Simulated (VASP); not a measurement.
A hop in Si (diamond): Sb into a Si vacancy, in a supercell of 63 atoms with charge +1. Nudged elastic band with 3 images between relaxed ends, without a climbing image, so the barrier is a lower bound. Calculation: PBE GGA, VASP's PBE PAW potentials (set 64) (plane waves; VASP). Run with PREC = Normal, LREAL = Auto, ISYM = 0, NELECT = 252.0, 400 eV cut-off, 1×1×1 Γ-centred mesh, Gaussian smearing of 0.050 eV, potentials Si Sb.

The cell is charged, with a uniform compensating background. The supercell is sampled at Γ alone, which is coarse: total energies, pressure and levels can be off, energies of defects by several tenths of an eV.

First end (POSCAR):

```
SbSi62
1.0
    10.937075    0.000000    0.000000
     0.000000   10.937075    0.000000
     0.000000    0.000000   10.937075
Si Sb
62 1
Direct
     0.498471    0.002085    0.002066
     0.627588    0.126206    0.126155
     0.751412    0.248722    0.998954
     0.874418    0.372239    0.126094
     0.750921    0.998703    0.248958
     0.873916    0.125762    0.372457
     0.000776    0.998968    0.999608
     0.126281    0.123818    0.124711
     0.248929    0.249672    0.997888
     0.375477    0.372472    0.122226
     0.500811    0.499029    0.999120
     0.627567    0.623924    0.122546
     0.749881    0.750572    0.997745
     0.875477    0.873574    0.124354
     0.249643    0.997418    0.250167
     0.376197    0.122264    0.372668
     0.497713    0.248608    0.248280
     0.752351    0.502175    0.248271
     0.878314    0.624272    0.372459
     0.500815    0.998668    0.499551
     0.627605    0.121742    0.624754
     0.751826    0.247717    0.502666
     0.877730    0.372254    0.624475
     0.750551    0.997229    0.751180
     0.876058    0.124085    0.874056
     0.998219    0.501562    0.001818
     0.126717    0.626813    0.125231
     0.251918    0.748333    0.997974
     0.373552    0.873237    0.125511
     0.001392    0.248606    0.249202
     0.125154    0.373772    0.374247
     0.250204    0.495295    0.247336
     0.361593    0.638164    0.357840
     0.504803    0.749394    0.247549
     0.626090    0.874829    0.374201
     0.998199    0.001786    0.501460
     0.126606    0.125251    0.626818
     0.250611    0.246993    0.495488
     0.361577    0.357313    0.638806
     0.642615    0.638589    0.638410
     0.753276    0.749669    0.495321
     0.875092    0.873255    0.626950
     0.251384    0.997815    0.748586
     0.372919    0.125249    0.873585
     0.504803    0.246939    0.750065
     0.626187    0.373735    0.875320
     0.752588    0.495224    0.749730
     0.874401    0.626730    0.873410
     0.002756    0.750956    0.249709
     0.123015    0.877121    0.376689
     0.001144    0.499004    0.499437
     0.126845    0.623354    0.623988
     0.249606    0.750058    0.499854
     0.376185    0.873002    0.623830
     0.002574    0.249788    0.751001
     0.122886    0.376482    0.877361
     0.249834    0.499476    0.750509
     0.376666    0.623587    0.873104
     0.500590    0.750494    0.750395
     0.623422    0.877305    0.877524
     0.002210    0.748203    0.748749
     0.125866    0.874001    0.874467
     0.594803    0.405787    0.406101
```

Last end:

```
SbSi62
1.0
    10.937075    0.000000    0.000000
     0.000000   10.937075    0.000000
     0.000000    0.000000   10.937075
Si Sb
62 1
Direct
     0.501544   -0.001876   -0.001553
     0.624932    0.124985    0.124940
     0.749297    0.251058    1.001769
     0.875884    0.375078    0.124766
     0.748808    1.001513    0.251246
     0.875301    0.124511    0.375342
    -0.000406    1.000288    1.000685
     0.123101    0.126008    0.126619
     0.250216    0.248047    1.001731
     0.372282    0.379428    0.125319
     0.499196    0.500520    0.999873
     0.620519    0.627116    0.125503
     0.751471    0.749487    1.001728
     0.873537    0.876822    0.126371
     0.250508    1.001482    0.248649
     0.372896    0.125254    0.379592
     0.483728    0.237614    0.237492
     0.763482    0.516536    0.236922
     0.875087    0.627368    0.379510
     0.499317    0.999490    0.501001
     0.620632    0.124844    0.627829
     0.762904    0.236675    0.516887
     0.874499    0.379373    0.627602
     0.751906    1.001350    0.750022
     0.874006    0.126241    0.877036
     1.002158    0.498697   -0.001970
     0.122654    0.625301    0.124376
     0.249858    0.750555    1.001459
     0.375172    0.877397    0.124751
    -0.001402    0.250887    0.251463
     0.124405    0.375233    0.375797
     0.247136    0.502237    0.250687
     0.373123    0.626490    0.372749
     0.497771    0.752284    0.250985
     0.624700    0.875587    0.375763
     1.001951   -0.002016    0.498732
     0.122557    0.124361    0.625190
     0.247743    0.250443    0.502531
     0.373479    0.372277    0.627075
     0.627580    0.626806    0.626785
     0.749733    0.752435    0.502498
     0.875946    0.877276    0.625385
     0.249281    1.001143    0.750711
     0.374819    0.124087    0.877688
     0.497737    0.250265    0.752933
     0.624630    0.375214    0.876098
     0.749137    0.502245    0.752696
     0.875454    0.624976    0.877490
    -0.001432    0.749819    0.248390
     0.126804    0.873246    0.373980
     0.000297    0.500422    0.500962
     0.123832    0.625526    0.626191
     0.250951    0.748740    0.502713
     0.373920    0.876041    0.626104
    -0.001494    0.248397    0.749771
     0.126895    0.373763    0.873377
     0.251359    0.502431    0.749137
     0.374329    0.625922    0.876308
     0.497608    0.749028    0.748992
     0.626222    0.873242    0.873490
    -0.001090    0.750267    0.750781
     0.124655    0.875200    0.875787
     0.530903    0.468911    0.469254
```

Problem. Predict the energy profile and the barrier.

Solution. 
| image | path length (Å) | E − E(first end) (eV) |
|---|---|---|
| 0 | 0.00 | 0.000 |
| 1 | 0.44 | 0.080 |
| 2 | 0.87 | 0.228 |
| 3 | 1.31 | 0.087 |
| 4 | 1.74 | 0.002 |
The highest image is number 2 (counting the first end as 0), 0.87 Å along the path. The barrier is 0.23 eV forward and 0.23 eV back; the ends differ by 0.00 eV.

The cell is a supercell with a defect, built from Si (diamond): Sb into a Si vacancy, charge +1. The run is not spin-polarised, so no state with unpaired spins was tried.
